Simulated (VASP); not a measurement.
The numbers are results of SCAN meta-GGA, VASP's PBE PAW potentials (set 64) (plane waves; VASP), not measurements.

The input files of a VASP run:

**INCAR**
```
! general
SYSTEM  = TiN
PREC    = Accurate
ENCUT   = 520
LREAL   = .FALSE.   ! projection in real space or not
LASPH   = .TRUE.

! electronic loop
EDIFF   = 1E-7   ! SCF stop (eV)
NELM    = 100   ! most electronic steps
ALGO    = Normal   ! blocked Davidson
LMAXMIX = 4
LMIXTAU = .TRUE.

! smearing
ISMEAR  = 1   ! Methfessel-Paxton
SIGMA   = 0.1   ! width (eV)

! functional
METAGGA = SCAN

! ions
ISIF    = 2   ! forces and stress, cell fixed

! output
LWAVE   = .FALSE.
LCHARG  = .FALSE.
```

### POSCAR
```
TiN
1
    0.0000000000     2.0965246157     2.0965246157
    2.0965246157     0.0000000000     2.0965246157
    2.0965246157     2.0965246157     0.0000000000
Ti N
1 1
Direct
  0.0000000000   0.0000000000   0.0000000000
  0.5000000000   0.5000000000   0.5000000000
```

File KPOINTS:
```
Automatic mesh
0
Gamma
15 15 15
0 0 0
```

POTCAR, in this order: Ti_sv N (PBE.64 set). Program: vasp_std.

Task: What will the output report for the number of irreducible k-points (NKPTS), largest plane-wave count, number of space-group operations, FFT grid (NGX, NGY, NGZ)?

Result: 
The number of irreducible k-points (NKPTS) comes out as 120 and the largest plane-wave count is 531. The number of space-group operations is 48. The FFT grid (NGX, NGY, NGZ) is 24 × 24 × 24.

The compound is TiN in the rock salt structure. This cell is one point of a volume scan, at 0.97 of the reference volume. The electron count is odd and the run is not spin-polarised, which forces a metal.
